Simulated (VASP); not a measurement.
Cost and result of VASP (PAW) for the band gap of AlSb (zinc blende). Gaps are without spin-orbit coupling. Each level names its cell: its own relaxed one, PBE's, or the starting one. A gap is the smallest over the k-mesh and a band path; hybrids may have named points in place of the path, and GW has the mesh alone. The cost counts the self-consistent run with its band path or extra points (for GW, with the PBE run and the diagonalisation ahead of it), each on the mesh and cut-off of its row, so the ratios hold those differences too. With PBE it took about 40 core-seconds. Costs are core time on shared hosts, one run each; read them as rough ratios.

Unless said otherwise, spin-orbit coupling is left out, though it shifts the bands of the heavy elements here.

| level | k-mesh | cut-off (eV) | band gap (eV) | cost over PBE |
|---|---|---|---|---|
| PBE-D3(BJ) (own cell) | 8×8×8 | 520 | 1.21 | within a factor of 2 |
| LDA (own cell) | 8×8×8 | 520 | 1.12 | within a factor of 2 |
| RPBE (own cell) | 8×8×8 | 520 | 1.18 | within a factor of 2 |
| PBE (own cell) | 8×8×8 | 520 | 1.22 | reference |
| rev-vdW-DF2 (own cell) | 8×8×8 | 520 | 1.22 | within a factor of 2 |
| optB88-vdW (own cell) | 8×8×8 | 520 | 1.24 | within a factor of 2 |
| revTPSS (own cell) | 8×8×8 | 520 | ? | ? |
| B3LYP (PBE cell) | 6×6×6 | 520 | ? | ? |

Q: Some entries are withheld; supply them.

A: 
- revTPSS (own cell), band gap (eV): 1.23
- revTPSS (own cell), cost over PBE: about 5 times
- B3LYP (PBE cell), band gap (eV): 2.29
- B3LYP (PBE cell), cost over PBE: about 9 times

Left out are levels that failed, ran on another kind of processor or have no fit band path; at most nine are shown.

The compound is AlSb in the zinc blende structure.
